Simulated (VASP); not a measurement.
All values below come from PBE GGA, VASP's PBE PAW potentials (set 64) (plane waves; VASP 6.6.1).

Gaps are without spin-orbit coupling. The cells were relaxed with plain PBE, without a dispersion correction, which leaves the layers of WSe2 and ZrS2 too far apart and changes their gaps; the order asked for is that of these relaxed cells.

### Question
Order these relaxed crystals by band gap, smallest first: WSe2, P6_3/mmc (194); ZrS2, P-3m1 (164); SrCl2, Fm-3m (225); LiF, Fm-3m (225).

### Answer
ZrS2, P-3m1 (164) (1.10 eV), WSe2, P6_3/mmc (194) (1.43 eV), SrCl2, Fm-3m (225) (5.23 eV), LiF, Fm-3m (225) (8.91 eV)
